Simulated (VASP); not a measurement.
# CrClO (P1) in VASP: single point with PBE+U

Aim: the single point of CrClO with PBE+U.

Program: VASP 6.6.1. These are calculated values, not measurements. Logs are shortened: lines on timing, memory, paths and dates and some standing lists are left out, and cuts for length are marked.

## Step 1: The cell of the first run

The typed cell holds 6 atoms: a = 3.719 Å, b = 2.958 Å, c = 7.906 Å, α = 88.58°, β = 89.72°, γ = 92.63°.

## Step 2: Single point, PBE+U, collinear spin, ferrimagnetic start

INCAR reads:

```
ALGO = Normal ; EDIFF = 1E-6
ENCUT = 600 ; GGA = PE
GGA_COMPAT = False ; ISIF = 2
ISMEAR = -1 ; ISPIN = 2
LASPH = True ; LCHARG = True
LDAU = True ; LDAUJ = 0.79 0 0
LDAUL = 2 -1 -1 ; LDAUPRINT = 1
LDAUTYPE = 1 ; LDAUU = 7.17 0 0
LELF = True ; LMAXMIX = 4
LORBIT = 11 ; LREAL = False
LVHAR = True ; LWAVE = False
MAGMOM = -2.24 2.41 -0.02 -0.01 0 0 ; NBANDS = 38
NELM = 200 ; PREC = Accurate
SIGMA = 0.1151
```

KPOINTS reads:

```
Automatic mesh
0
Gamma
  5 6 3
  0.5 0 0
```

POSCAR reads:

```
CrClO
1.0
    3.7182160000     -0.0832120000      0.0094890000
   -0.0696200000      2.9565930000      0.0372320000
    0.0205360000      0.0963060000      7.9052320000
Cr O Cl
2 2 2
Direct
    0.2831550000      0.2714190000      0.1039230000
    0.7674520000      0.7169640000      0.9048250000
    0.2218500000      0.8223540000      0.9818040000
    0.7367000000      0.2540900000      0.0587340000
    0.2561450000      0.7553470000      0.3374450000
    0.7677660000      0.3049390000      0.6809010000
```

Potentials or basis: VASP PAW PBE potentials, release 64 (Cr_pv, O, Cl).

Launch:

```bash
$ cat potpaw_PBE.64/Cr_pv/POTCAR potpaw_PBE.64/O/POTCAR potpaw_PBE.64/Cl/POTCAR > POTCAR
$ mpirun -np 1 vasp_std > vasp.out
```

OUTCAR:

```text
EDIFF = 1E-6
   ENCUT = 600
   GGA = PE
   ISIF = 2
   ISMEAR = -1
   ISPIN = 2
   LASPH = True
   LORBIT = 11
   LREAL = False
   NELM = 200
   PREC = Accurate

 ion  position               nearest neighbor table
   1  0.283  0.271  0.104-   3 1.67   4 1.73   3 1.90   4 2.06   5 2.36   5 2.37   2 2.67   2 2.84
                             2 2.95   2 2.96
   2  0.767  0.717  0.905-   4 1.81   3 1.82   4 2.03   3 2.15   6 2.17   6 2.45   1 2.67   1 2.84
                             1 2.95   1 2.96
   3  0.222  0.822  0.982-   1 1.67   2 1.82   1 1.90   2 2.15
   4  0.737  0.254  0.059-   1 1.73   2 1.81   2 2.03   1 2.06
   5  0.256  0.755  0.337-   1 2.36   1 2.37
   6  0.768  0.305  0.681-   2 2.17   2 2.45

  LATTYP: Found a triclinic cell.
 ALAT       =     4.6444325804
 B/A-ratio  =     0.8007779309
 C/A-ratio  =     1.7022198385
 COS(alpha) =     0.0048755482
 COS(beta)  =     0.0196358324
 COS(gamma) =     0.7715692404

  Lattice vectors:

 A1 = (  -3.6485960000,  -2.8733810000,  -0.0467210000)
 A2 = (  -3.7182160000,   0.0832120000,  -0.0094890000)
 A3 = (  -0.0205360000,  -0.0963060000,  -7.9052320000)

Analysis of symmetry for initial positions (statically):
=====================================================================
 Subroutine PRICEL returns:
 Original cell was already a primitive cell.

 Routine SETGRP: Setting up the symmetry group for a
 triclinic supercell.

 Subroutine GETGRP returns: Found  1 space group operations
 (whereof  1 operations were pure point group operations)
 out of a pool of  2 trial point group operations.

The static configuration has the point symmetry C_1 .

Analysis of symmetry for dynamics (positions and initial velocities):
=====================================================================
 Subroutine PRICEL returns:
 Original cell was already a primitive cell.

 Routine SETGRP: Setting up the symmetry group for a
 triclinic supercell.

 Subroutine GETGRP returns: Found  1 space group operations
 (whereof  1 operations were pure point group operations)
 out of a pool of  2 trial point group operations.

The dynamic configuration has the point symmetry C_1 .

Analysis of structural, dynamic, and magnetic symmetry:
=====================================================================
 Subroutine PRICEL returns:
 Original cell was already a primitive cell.

 Routine SETGRP: Setting up the symmetry group for a
 triclinic supercell.

 Subroutine GETGRP returns: Found  1 space group operations
 (whereof  1 operations were pure point group operations)
 out of a pool of  2 trial point group operations.

The overall configuration has the point symmetry C_1 .

 Subroutine INISYM returns: Found  1 space group operations
 (whereof  1 operations are pure point group operations),
 and found     1 'primitive' translations

[... 158 lines left out ...]
spin component  2

  0.9682 -0.0801 -0.0107  0.0023  0.0111
 -0.0801  0.3351 -0.0146 -0.0014 -0.0476
 -0.0107 -0.0146  0.8730 -0.0464  0.2258
  0.0023 -0.0014 -0.0464  0.9526  0.0979
  0.0111 -0.0476  0.2258  0.0979  0.4501

 occupancies and eigenvectors

  o =  0.0586  v =  0.4847 -0.0479 -0.1775 -0.8282 -0.2128  0.0000  0.0000  0.0000  0.0000  0.0000      0.0000  0.0000  0.0000  0.0000  0.0000  0.0000  0.0000  0.0000  0.0000  0.0000
  o =  0.0721  v =  0.8502 -0.1211  0.2245  0.3961  0.2350  0.0000  0.0000  0.0000  0.0000  0.0000      0.0000  0.0000  0.0000  0.0000  0.0000  0.0000  0.0000  0.0000  0.0000  0.0000
  o =  0.0846  v = -0.1422  0.0302  0.8945 -0.3409  0.2500  0.0000  0.0000  0.0000  0.0000  0.0000      0.0000  0.0000  0.0000  0.0000  0.0000  0.0000  0.0000  0.0000  0.0000  0.0000
  o =  0.2503  v =  0.0569  0.7590 -0.2272 -0.1151  0.5964  0.0000  0.0000  0.0000  0.0000  0.0000      0.0000  0.0000  0.0000  0.0000  0.0000  0.0000  0.0000  0.0000  0.0000  0.0000
  o =  0.2928  v =  0.0000  0.0000  0.0000  0.0000  0.0000 -0.0756 -0.7482  0.2258  0.1051 -0.6104      0.0000  0.0000  0.0000  0.0000  0.0000  0.0000  0.0000  0.0000  0.0000  0.0000
  o =  0.3350  v = -0.1370 -0.6372 -0.2575 -0.1664  0.6937  0.0000  0.0000  0.0000  0.0000  0.0000      0.0000  0.0000  0.0000  0.0000  0.0000  0.0000  0.0000  0.0000  0.0000  0.0000
  o =  0.3633  v =  0.0000  0.0000  0.0000  0.0000  0.0000  0.1035  0.6496  0.3275  0.1372 -0.6643      0.0000  0.0000  0.0000  0.0000  0.0000  0.0000  0.0000  0.0000  0.0000  0.0000
  o =  0.9674  v =  0.0000  0.0000  0.0000  0.0000  0.0000 -0.3734  0.0163  0.3270  0.8188  0.2881      0.0000  0.0000  0.0000  0.0000  0.0000  0.0000  0.0000  0.0000  0.0000  0.0000
  o =  0.9728  v =  0.0000  0.0000  0.0000  0.0000  0.0000  0.4229 -0.0950  0.8069 -0.2405  0.3212      0.0000  0.0000  0.0000  0.0000  0.0000  0.0000  0.0000  0.0000  0.0000  0.0000
  o =  0.9826  v =  0.0000  0.0000  0.0000  0.0000  0.0000  0.8156 -0.0950 -0.2894  0.4919 -0.0069      0.0000  0.0000  0.0000  0.0000  0.0000  0.0000  0.0000  0.0000  0.0000  0.0000

atom =   2  type =  1  l = 2

 onsite density matrix

spin component  1

  0.9542  0.0570  0.0326 -0.0138 -0.0522
  0.0570  0.3132 -0.0654  0.0140 -0.0278
  0.0326 -0.0654  0.8204  0.0808  0.2660
 -0.0138  0.0140  0.0808  0.9310 -0.1429
 -0.0522 -0.0278  0.2660 -0.1429  0.4619

spin component  2

  0.0576 -0.0089 -0.0133  0.0132  0.0214
 -0.0089  0.2705  0.0131  0.0047  0.0335
 -0.0133  0.0131  0.0986 -0.0147 -0.0584
  0.0132  0.0047 -0.0147  0.0809  0.0443
  0.0214  0.0335 -0.0584  0.0443  0.1881

 occupancies and eigenvectors

  o =  0.0502  v =  0.0000  0.0000  0.0000  0.0000  0.0000  0.8957  0.0224  0.2025 -0.3897  0.0666      0.0000  0.0000  0.0000  0.0000  0.0000  0.0000  0.0000  0.0000  0.0000  0.0000
  o =  0.0619  v =  0.0000  0.0000  0.0000  0.0000  0.0000 -0.3833 -0.1235  0.5388 -0.5179  0.5285      0.0000  0.0000  0.0000  0.0000  0.0000  0.0000  0.0000  0.0000  0.0000  0.0000
  o =  0.0734  v =  0.0000  0.0000  0.0000  0.0000  0.0000  0.1455 -0.0685  0.6902  0.7017  0.0735      0.0000  0.0000  0.0000  0.0000  0.0000  0.0000  0.0000  0.0000  0.0000  0.0000
  o =  0.2251  v =  0.0000  0.0000  0.0000  0.0000  0.0000 -0.1716  0.4113  0.4319 -0.2721 -0.7354      0.0000  0.0000  0.0000  0.0000  0.0000  0.0000  0.0000  0.0000  0.0000  0.0000
  o =  0.2669  v =  0.1163 -0.3948 -0.4512  0.2287  0.7581  0.0000  0.0000  0.0000  0.0000  0.0000      0.0000  0.0000  0.0000  0.0000  0.0000  0.0000  0.0000  0.0000  0.0000  0.0000
  o =  0.2852  v =  0.0000  0.0000  0.0000  0.0000  0.0000  0.0146  0.9002 -0.0760  0.1163  0.4124      0.0000  0.0000  0.0000  0.0000  0.0000  0.0000  0.0000  0.0000  0.0000  0.0000
  o =  0.3070  v = -0.0413  0.9084 -0.0995  0.0822  0.3955  0.0000  0.0000  0.0000  0.0000  0.0000      0.0000  0.0000  0.0000  0.0000  0.0000  0.0000  0.0000  0.0000  0.0000  0.0000
  o =  0.9628  v =  0.8473  0.0239  0.3428 -0.3555  0.1938  0.0000  0.0000  0.0000  0.0000  0.0000      0.0000  0.0000  0.0000  0.0000  0.0000  0.0000  0.0000  0.0000  0.0000  0.0000
  o =  0.9696  v =  0.4928  0.1340 -0.6480  0.2966 -0.4810  0.0000  0.0000  0.0000  0.0000  0.0000      0.0000  0.0000  0.0000  0.0000  0.0000  0.0000  0.0000  0.0000  0.0000  0.0000
  o =  0.9745  v =  0.1547 -0.0183  0.4991  0.8524  0.0066  0.0000  0.0000  0.0000  0.0000  0.0000      0.0000  0.0000  0.0000  0.0000  0.0000  0.0000  0.0000  0.0000  0.0000  0.0000

 number of electron      50.0000011 magnetization       0.0000075

 Free energy of the ion-electron system (eV)
  ---------------------------------------------------
  ext. energy  EPLUGINS =         0.00000000
  ---------------------------------------------------
  free energy    TOTEN  =       -31.92302728 eV

  energy without entropy =      -31.92301612  energy(sigma->0) =      -31.92302170

 E-fermi :   5.5540     XC(G=0): -10.2233

 val. band max:        4.2707622970   @ k =   0.5000  -0.0000  -0.0000
 cond. band min:       6.8739196895   @ k =   0.5000   0.1667  -0.0000
 fundamental gap:      2.6031573925
 Fermi energy:         5.5539707212

 spin component 1

 k-point     1 :       0.1000    0.0000   -0.0000
  band No.  band energies     occupation
      1     -40.5895      1.00000
      2     -40.4783      1.00000
      3     -40.4590      1.00000
      4     -37.0839      1.00000
      5     -36.9427      1.00000
      6     -36.7953      1.00000
[... 1913 lines left out ...]
     36      13.4888      0.00000
     37      14.2772      0.00000

 [... further k-points ...]

 [bands above 37 left out]

------------------------ aborting loop because EDIFF is reached ----------------------------------------

  FORCE on cell =-STRESS in cart. coord.  units (eV):
  Direction    XX          YY          ZZ          XY          YZ          ZX
  --------------------------------------------------------------------------------------
  -------------------------------------------------------------------------------------
  Total       21.9488276     26.9038685     15.2457015      1.9848038      4.4270774     -0.1205714
  in kB      404.9302669    496.3449904    281.2654084     36.6173147     81.6744143     -2.2244025
  external PRESSURE =     394.1802219 kB  Pullay stress =       0.0000000 kB

 VOLUME and BASIS-vectors are now :
 -----------------------------------------------------------------------------
  energy-cutoff  :      600.00
  volume of cell :       86.84
      direct lattice vectors                 reciprocal lattice vectors
     3.718216000 -0.083212000  0.009489000     0.269090188  0.006346144 -0.000776348
    -0.069620000  2.956593000  0.037232000     0.007585109  0.338457923 -0.004142990
     0.020536000  0.096306000  7.905232000    -0.000358725 -0.001601684  0.126518946

 POSITION                                       TOTAL-FORCE (eV/Angst)
 -----------------------------------------------------------------------------------
      1.03607      0.78892      0.83433        -4.958868      4.452080      9.406557
      2.82222      2.14305      7.18683        -2.293105      4.199794     -2.549623
      0.78780      2.50746      7.79411         2.214945     -5.683414     -7.085563
      2.72273      0.69559      0.48076         4.721599     -1.708323      1.133868
      0.90674      2.24444      2.69813         0.226385      0.115875      0.080128
      2.84747      0.90327      5.40132         0.089043     -1.376011     -0.985368
 -----------------------------------------------------------------------------------
    total drift:                                0.000862     -0.000538      0.000100

  FREE ENERGIE OF THE ION-ELECTRON SYSTEM (eV)
  ---------------------------------------------------
  free  energy   TOTEN  =       -31.9230272838 eV

  energy  without entropy=      -31.9230161206  energy(sigma->0) =      -31.92302170

 total charge

# of ion       s       p       d       tot
------------------------------------------
    1        0.387   6.508   4.333  11.229
    2        0.347   6.412   4.140  10.899
    3        1.573   3.679   0.000   5.251
    4        1.570   3.639   0.000   5.210
    5        1.606   3.568   0.000   5.175
    6        1.611   3.572   0.000   5.182
--------------------------------------------------
tot          7.094  27.378   8.473  42.945

 magnetization (x)

# of ion       s       p       d       tot
------------------------------------------
    1       -0.017  -0.033  -2.771  -2.821
    2        0.015   0.029   2.778   2.822
    3        0.002  -0.014   0.000  -0.012
    4        0.001  -0.001   0.000  -0.000
    5       -0.000  -0.000   0.000  -0.001
    6        0.000   0.007   0.000   0.007
--------------------------------------------------
tot         -0.000  -0.012   0.007  -0.005
```

Run time: 3.8 min. Hardware: 1 thread of AMD EPYC 9R45 (Zen 5), shared host; peak memory 0.38 GiB.

What came out:

```yaml
Free_energy: -31.9230 eV
Pressure: 39.4 GPa
Largest_force: 11.528 eV/Å
Band_gap_on_the_k_mesh: 2.60 eV (least direct gap 2.70 eV)
Net_moment: 0.00 μB per cell
Site_moments: Cr -2.82, +2.82; O -0.01, -0.00; Cl -0.00, +0.01 μB
Valence_electrons_inside_the_program's_atomic_spheres: Cr 11.23, 10.90; O 5.25, 5.21; Cl 5.17, 5.18
```

Forces on the atoms (eV/Å):
```
Cr  -4.959  4.452  9.407
Cr  -2.293  4.200 -2.550
O    2.215 -5.683 -7.086
O    4.722 -1.708  1.134
Cl   0.226  0.116  0.080
Cl   0.089 -1.376 -0.985
```

Stress tensor (GPa, compression positive):
```
40.49  3.66 -0.22
 3.66 49.63  8.17
-0.22  8.17 28.13
```

Levels at points of the mesh, in eV from the valence-band top:
Spin up:
```csv
k point,band 21,band 22,band 23,band 24,band 25,band 26,band 27,band 28,band 29,band 30
"(0.50, 0.00, 0.00)",-2.82,-2.04,-1.85,-0.99,0.00,2.74,3.35,4.65,4.97,5.54
"(0.50, 0.50, 0.00)",-3.17,-3.02,-2.19,-2.09,-1.53,3.19,3.46,4.45,4.96,5.33
```
Spin down:
```csv
k point,band 21,band 22,band 23,band 24,band 25,band 26,band 27,band 28,band 29,band 30
"(0.50, 0.00, 0.00)",-2.23,-1.57,-1.09,-0.93,-0.05,3.32,3.97,4.13,4.37,4.57
"(0.50, 0.50, 0.00)",-2.60,-2.29,-2.08,-2.02,-1.25,3.40,3.79,4.19,4.49,4.71
```

Eigenvalues of the final occupation matrices:
```tsv
site	spin	trace	eigenvalues
site 1 d	1	0.80	0.06 0.07 0.08 0.25 0.34
site 1 d	2	3.58	0.29 0.36 0.97 0.97 0.98
site 2 d	1	3.48	0.27 0.31 0.96 0.97 0.97
site 2 d	2	0.70	0.05 0.06 0.07 0.23 0.29
```

Caveat: the stress differs along the axes, from 28 to 50 GPa; a shifted mesh leaves out Γ, where band edges can lie; forces of over 1 eV/Å act on the atoms, so gaps and moduli don't describe the material at rest. The state reached can hang on the start; a lower one may exist.
